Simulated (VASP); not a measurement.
These are LDA (Ceperley-Alder, Perdew-Zunger), VASP's LDA PAW potentials (set 64) (plane waves; VASP) values and carry that method's errors.

A VASP calculation is set up with these files.

INCAR:
```
# general
SYSTEM  = NiSb
PREC    = Accurate
ENCUT   = 180   # plane-wave cut-off (eV)
LREAL   = .FALSE.   # projection in real space or not
LASPH   = .TRUE.

# electronic loop
EDIFF   = 1E-6
NELM    = 100   # most electronic steps
ALGO    = Normal   # blocked Davidson
LMAXMIX = 4

# smearing
ISMEAR  = 1   # Methfessel-Paxton
SIGMA   = 0.136   # width (eV)

# spin
ISPIN   = 2   # spin-polarised
MAGMOM  = 4*2.0 4*0.0

# ions
ISIF    = 2   # forces and stress, cell fixed

# output
LWAVE   = .FALSE.
LCHARG  = .FALSE.
LORBIT  = 11
```

### KPOINTS
```
Automatic mesh
0
Gamma
5 5 1
0 0 0
```

File POSCAR:
```
NiSb
1.0
  3.5648010000   0.0000000000   0.0000000000
 -1.7824000000   3.0872080000   0.0000000000
  0.0000000000   0.0000000000  24.6316000000
Ni Sb
4 4
Cart
 -0.0000014491   2.0581396957   7.0000051408
  1.7824024491   1.0290683043  13.0751922280
  1.7824024491   1.0290683043  16.1128104032
 -0.0000014491   2.0581396957  10.0375986844
  0.0000000000   0.0000000000  17.6315948592
  0.0000000000   0.0000000000  11.5564077720
 -0.0000014491   2.0581396957  14.5940013156
  1.7824024491   1.0290683043   8.5187895968
```

POTCAR, in this order: Ni Sb (LDA.64 set). Program: vasp_std.

What VASP printed:

File OSZICAR:
```
       N       E                     dE             d eps       ncg     rms          rms(c)
DAV:   1     0.186122170449E+03    0.18612E+03   -0.13936E+04   856   0.569E+02
DAV:   2    -0.328076872603E+02   -0.21893E+03   -0.20932E+03   888   0.179E+02
DAV:   3    -0.448064430259E+02   -0.11999E+02   -0.11694E+02  1008   0.451E+01
DAV:   4    -0.450751865124E+02   -0.26874E+00   -0.26843E+00   952   0.654E+00
DAV:   5    -0.450821405875E+02   -0.69541E-02   -0.69510E-02  1064   0.101E+00    0.324E+01
DAV:   6    -0.662338116896E+02   -0.21152E+02   -0.24188E+02   936   0.130E+02    0.300E+01
DAV:   7    -0.513902597010E+02    0.14844E+02   -0.17345E+02  1056   0.775E+01    0.231E+01
DAV:   8    -0.430734355311E+02    0.83168E+01   -0.57293E+01  1040   0.718E+01    0.205E+01
DAV:   9    -0.405392074760E+02    0.25342E+01   -0.15626E+01   936   0.339E+01    0.100E+01
DAV:  10    -0.402495744365E+02    0.28963E+00   -0.63387E+00  1000   0.365E+01    0.113E+01
DAV:  11    -0.396635257291E+02    0.58605E+00   -0.76770E+00  1008   0.321E+01    0.696E+00
DAV:  12    -0.395324821020E+02    0.13104E+00   -0.30548E+00   944   0.162E+01    0.452E+00
DAV:  13    -0.396664649219E+02   -0.13398E+00   -0.45051E-01   928   0.760E+00    0.431E+00
DAV:  14    -0.396893406439E+02   -0.22876E-01   -0.67247E-01   896   0.108E+01    0.372E+00
DAV:  15    -0.399031824498E+02   -0.21384E+00   -0.31352E-01   928   0.603E+00    0.267E+00
DAV:  16    -0.401511103242E+02   -0.24793E+00   -0.13485E-01   888   0.293E+00    0.351E+00
DAV:  17    -0.401522627350E+02   -0.11524E-02   -0.24734E-01   920   0.343E+00    0.150E+00
DAV:  18    -0.402475595961E+02   -0.95297E-01   -0.17903E-01   888   0.329E+00    0.270E+00
DAV:  19    -0.402235797028E+02    0.23980E-01   -0.23234E-01   904   0.341E+00    0.691E-01
DAV:  20    -0.402304836825E+02   -0.69040E-02   -0.16633E-02   896   0.673E-01    0.419E-01
DAV:  21    -0.402320549117E+02   -0.15712E-02   -0.20276E-03   904   0.421E-01    0.249E-01
DAV:  22    -0.402338936968E+02   -0.18388E-02   -0.12255E-03   856   0.360E-01    0.877E-02
DAV:  23    -0.402349570555E+02   -0.10634E-02   -0.60477E-04   864   0.181E-01    0.831E-02
DAV:  24    -0.402355746193E+02   -0.61756E-03   -0.12992E-04   872   0.753E-02    0.590E-02
DAV:  25    -0.402360333574E+02   -0.45874E-03   -0.10570E-04   864   0.692E-02    0.239E-02
DAV:  26    -0.402364279446E+02   -0.39459E-03   -0.56444E-05   864   0.356E-02    0.237E-02
DAV:  27    -0.402366445231E+02   -0.21658E-03   -0.22498E-05   848   0.318E-02    0.136E-02
DAV:  28    -0.402367822490E+02   -0.13773E-03   -0.13011E-05   864   0.140E-02    0.126E-02
DAV:  29    -0.402368171952E+02   -0.34946E-04   -0.42500E-06   760   0.108E-02    0.821E-03
DAV:  30    -0.402368269971E+02   -0.98019E-05   -0.65634E-07   600   0.668E-03    0.547E-03
DAV:  31    -0.402368434142E+02   -0.16417E-04   -0.19344E-06   608   0.101E-02    0.629E-03
DAV:  32    -0.402368496853E+02   -0.62711E-05   -0.39968E-07   592   0.413E-03    0.379E-03
DAV:  33    -0.402368546842E+02   -0.49989E-05   -0.59586E-07   544   0.519E-03    0.129E-03
DAV:  34    -0.402368564415E+02   -0.17574E-05   -0.25011E-07   568   0.248E-03    0.185E-03
DAV:  35    -0.402368567770E+02   -0.33549E-06   -0.11169E-07   560   0.233E-03
   1 F= -.40236857E+02 E0= -.40233885E+02  d E =-.891635E-02  mag=    -0.0001
```

**OUTCAR**
```
------------------------ aborting loop because EDIFF is reached ----------------------------------------
  FORCE on cell =-STRESS in cart. coord.  units (eV):
  Direction    XX          YY          ZZ          XY          YZ          ZX
  --------------------------------------------------------------------------------------
  Total      -66.4558195    -66.4558098    -71.7771868     -0.0000108     -0.0000000      0.0000000
  in kB     -392.7803883   -392.7803309   -424.2317905     -0.0000636     -0.0000000      0.0000000
  external PRESSURE =    -403.2641699 kB  Pullay stress =       0.0000000 kB
  volume of cell :      271.08
      direct lattice vectors                 reciprocal lattice vectors
     3.564801000  0.000000000  0.000000000     0.280520568  0.161958592  0.000000000
    -1.782400000  3.087208000  0.000000000     0.000000000  0.323917274  0.000000000
     0.000000000  0.000000000 24.631600000     0.000000000  0.000000000  0.040598256
 POSITION                                       TOTAL-FORCE (eV/Angst)
 -----------------------------------------------------------------------------------
     -0.00000      2.05814      7.00001        -0.000000     -0.000000      1.714401
      1.78240      1.02907     13.07519         0.000000     -0.000000      0.894815
      1.78240      1.02907     16.11281         0.000000     -0.000000     -0.332351
     -0.00000      2.05814     10.03760         0.000000      0.000000     -0.421038
      0.00000      0.00000     17.63159         0.000000     -0.000000     -0.714899
      0.00000      0.00000     11.55641         0.000000     -0.000000      0.029867
     -0.00000      2.05814     14.59400        -0.000000     -0.000000      0.057911
      1.78240      1.02907      8.51879        -0.000000     -0.000000     -1.228708
 -----------------------------------------------------------------------------------
    total drift:                               -0.000002     -0.000005      0.003658
  FREE ENERGIE OF THE ION-ELECTRON SYSTEM (eV)
  ---------------------------------------------------
  free  energy   TOTEN  =       -40.2368567770 eV

  energy  without entropy=      -40.2279404274  energy(sigma->0) =      -40.23388466

 total charge

# of ion       s       p       d       tot
------------------------------------------
    1        0.349   0.219   8.844   9.412
    2        0.455   0.439   8.855   9.749
    3        0.468   0.465   8.820   9.752
    4        0.468   0.430   8.854   9.752
    5        1.217   1.171   0.041   2.429
    6        1.154   1.286   0.076   2.516
    7        1.166   1.272   0.076   2.514
    8        1.157   1.263   0.078   2.498
--------------------------------------------------
tot          6.433   6.543  35.644  48.621

 magnetization (x)

# of ion       s       p       d       tot
------------------------------------------
    1       -0.000  -0.000  -0.000  -0.000
    2        0.000   0.000  -0.000  -0.000
    3        0.000   0.000  -0.000  -0.000
    4       -0.000  -0.000   0.000   0.000
    5       -0.000   0.000   0.000   0.000
    6       -0.000  -0.000   0.000  -0.000
    7       -0.000   0.000   0.000   0.000
    8       -0.000  -0.000  -0.000  -0.000
--------------------------------------------------
tot         -0.000  -0.000  -0.000  -0.000
```
(Selected blocks of OUTCAR.)

The cut-off of 180 eV is too low for Ni: the energy and forces aren't converged, and the large negative pressure is mostly a Pulay error, which pulls relaxed volumes low. The cell holds a wide vacuum, so values per volume refer to the whole cell.

The cell is a hypothetical sheet with vacuum, built from a generated structure, with its in-plane lattice scaled by 0.97 and its atoms not relaxed.
